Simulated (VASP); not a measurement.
Calculation: PBE GGA, VASP's PBE PAW potentials (set 64) (plane waves; VASP).

VASP input:

**POSCAR**
```
NaI
1
    0.0000000000     3.1616850000     3.1616850000
    3.1616850000     0.0000000000     3.1616850000
    3.1616850000     3.1616850000     0.0000000000
Na I
1 1
Direct
  0.0000000000   0.0000000000   0.0000000000
  0.5000000000   0.5000000000   0.5000000000
```

**KPOINTS**
```
Automatic mesh
0
Gamma
4 4 4
0 0 0
```

**INCAR**
```
SYSTEM  =  NaI
PREC  =  Accurate; ENCUT  =  210; LREAL  =  .FALSE.
LASPH  =  .TRUE.
EDIFF  =  1E-6; NELM  =  100; ALGO  =  Normal
LMAXMIX  =  4
ISMEAR  =  0; SIGMA  =  0.272
GGA  =  PE
ISIF  =  2
LWAVE  =  .FALSE.; LCHARG  =  .FALSE.
```

POTCAR, in this order: Na_pv I (PBE.64 set). Program: vasp_std.

The run wrote:

File OUTCAR:
```
 ion  position               nearest neighbor table
   1  0.000  0.000  0.000-   2 3.16   2 3.16   2 3.16   2 3.16   2 3.16   2 3.16
   2  0.500  0.500  0.500-   1 3.16   1 3.16   1 3.16   1 3.16   1 3.16   1 3.16
  LATTYP: Found a face centered cubic cell.
 ALAT       =     6.3233700000
 Subroutine PRICEL returns:
 Original cell was already a primitive cell.
 Subroutine GETGRP returns: Found 48 space group operations
The static configuration has the point symmetry O_h .
The dynamic configuration has the point symmetry O_h .
 Subroutine INISYM returns: Found 48 space group operations
 Subroutine IBZKPT returns following result:
 Found      8 irreducible k-points:

 Following reciprocal coordinates:
            Coordinates               Weight
  0.000000  0.000000  0.000000      1.000000
  0.250000  0.000000  0.000000      8.000000
  0.500000  0.000000  0.000000      4.000000
  0.250000  0.250000  0.000000      6.000000
  0.500000  0.250000  0.000000     24.000000
 -0.250000  0.250000  0.000000     12.000000
  0.500000  0.500000  0.000000      3.000000
 -0.250000  0.500000  0.250000      6.000000
   k-points           NKPTS =      8   k-points in BZ     NKDIM =      8   number of bands    NBANDS=     11
   number of dos      NEDOS =    301   number of ions     NIONS =      2
   total plane-waves  NPLWV =  13824
   dimension x,y,z NGX =    24 NGY =   24 NGZ =   24
   dimension x,y,z NGXF=    48 NGYF=   48 NGZF=   48
   ions per type =               1   1
   PREC   = accura    normal or accurate (medium, high low for compatibility)
   ISTART =      0    job   : 0-new  1-cont  2-samecut
   ICHARG =      2    charge: 1-file 2-atom 10-const
   ISPIN  =      1    spin polarized calculation?
   LNONCOLLINEAR =      F non collinear calculations
   LSORBIT =      F    spin-orbit coupling
   INIWAV =      1    electr: 0-lowe 1-rand  2-diag
   ENCUT  =  210.0 eV  15.43 Ry    3.93 a.u.   5.28  5.28  5.28*2*pi/ulx,y,z
   NELM   =    100;   NELMIN=  2; NELMDL= -5     # of ELM steps
   EDIFF  = 0.1E-05   stopping-criterion for ELM
...
```

**OSZICAR**
```
       N       E                     dE             d eps       ncg     rms          rms(c)
DAV:   1     0.284163623201E+02    0.28416E+02   -0.48954E+03   216   0.544E+02
DAV:   2    -0.374690426261E+01   -0.32163E+02   -0.31426E+02   199   0.130E+02
DAV:   3    -0.524937085633E+01   -0.15025E+01   -0.15001E+01   221   0.296E+01
DAV:   4    -0.527361948161E+01   -0.24249E-01   -0.24246E-01   185   0.410E+00
DAV:   5    -0.527423384509E+01   -0.61436E-03   -0.61436E-03   203   0.617E-01    0.193E+00
DAV:   6    -0.521307673498E+01    0.61157E-01   -0.93473E-02   203   0.306E+00    0.138E+00
DAV:   7    -0.520725008329E+01    0.58267E-02   -0.71451E-02   200   0.232E+00    0.662E-01
DAV:   8    -0.520921914255E+01   -0.19691E-02   -0.45793E-03   176   0.770E-01    0.102E-01
DAV:   9    -0.520918822893E+01    0.30914E-04   -0.11232E-04   197   0.135E-01    0.292E-02
DAV:  10    -0.520921852020E+01   -0.30291E-04   -0.42618E-05   185   0.678E-02    0.124E-02
DAV:  11    -0.520921999494E+01   -0.14747E-05   -0.43014E-06   194   0.210E-02    0.126E-03
DAV:  12    -0.520922005982E+01   -0.64882E-07   -0.19547E-07   112   0.335E-03
   1 F= -.52092201E+01 E0= -.52092201E+01  d E =-.474589E-10
```

File OUTCAR:
```
------------------------ aborting loop because EDIFF is reached ----------------------------------------
  FORCE on cell =-STRESS in cart. coord.  units (eV):
  Direction    XX          YY          ZZ          XY          YZ          ZX
  --------------------------------------------------------------------------------------
  Total       -2.6967126     -2.6967126     -2.6967126     -0.0000000      0.0000000     -0.0000000
  in kB      -68.3532952    -68.3532952    -68.3532952     -0.0000000      0.0000000     -0.0000000
  external PRESSURE =     -68.3532952 kB  Pullay stress =       0.0000000 kB
  volume of cell :       63.21
      direct lattice vectors                 reciprocal lattice vectors
     0.000000000  3.161685000  3.161685000    -0.158143522  0.158143522  0.158143522
     3.161685000  0.000000000  3.161685000     0.158143522 -0.158143522  0.158143522
     3.161685000  3.161685000  0.000000000     0.158143522  0.158143522 -0.158143522
  FREE ENERGIE OF THE ION-ELECTRON SYSTEM (eV)
  ---------------------------------------------------
  free  energy   TOTEN  =        -5.2092200598 eV

  energy  without entropy=       -5.2092200598  energy(sigma->0) =       -5.20922006
```
(Selected blocks of OUTCAR.)

File OUTCAR:
```
 val. band max:        1.3187467160   @ k =   0.0000   0.0000   0.0000

 cond. band min:       5.1446993211   @ k =   0.0000   0.0000   0.0000


 Fermi energy:         2.4997176887

 k-point     1 :       0.0000    0.0000    0.0000
  band No.  band energies     occupation
      1     -21.2243      2.00000
      2     -21.2242      2.00000
      3     -21.2242      2.00000
      4      -9.8917      2.00000
      5       1.3187      2.00000
      6       1.3187      2.00000
      7       1.3187      2.00000
      8       5.1447      0.00000
      9       9.2398      0.00000
     10       9.2398      0.00000
     11       9.2398      0.00000

 k-point     2 :       0.2500    0.0000    0.0000
  band No.  band energies     occupation
      1     -21.2847      2.00000
      2     -21.2595      2.00000
      3     -21.2595      2.00000
      4      -9.7072      2.00000
      5      -0.1285      2.00000
      6       1.1471      2.00000
      7       1.1471      2.00000
      8       6.4054      0.00000
      9       8.9750      0.00000
     10       9.3281      0.00000
     11       9.3284      0.00000

 k-point     3 :       0.5000    0.0000    0.0000
  band No.  band energies     occupation
      1     -21.2913      2.00000
      2     -21.2605      2.00000
      3     -21.2604      2.00000
      4      -9.5042      2.00000
      5      -1.1274      2.00000
      6       0.9919      2.00000
      7       0.9919      2.00000
      8       6.4137      0.00000
      9       8.8030      0.00000
     10       8.8033      0.00000
     11      10.5604      0.00000

 k-point     4 :       0.2500    0.2500    0.0000
  band No.  band energies     occupation
      1     -21.2646      2.00000
      2     -21.2646      2.00000
      3     -21.2614      2.00000
      4      -9.6535      2.00000
      5      -0.0508      2.00000
      6       0.8548      2.00000
      7       0.8548      2.00000
      8       6.8132      0.00000
      9       7.5678      0.00000
...
```

At this cut-off the stress carries a Pulay error, which pulls relaxed volumes low. Here it outweighs the true stress: the cell is compressed and should push outwards, yet the printed pressure is negative.  Unless said otherwise, spin-orbit coupling is left out, though it shifts the bands of the heavy elements here.

The structure is a computed database's rock-salt NaI entry with its cell scaled, smaller than at equilibrium; how it stands against other phases isn't given here. The cell was not relaxed at this level. The k-mesh is coarse (spacing up to 0.43 per Å, 2π included), so the numbers may not be converged in it. The run is one of a series of settings (ENCUT = 210, SIGMA = 0.272, KPOINTS 4×4×4 Γ-centred mesh against the base run), some of them coarse on purpose.
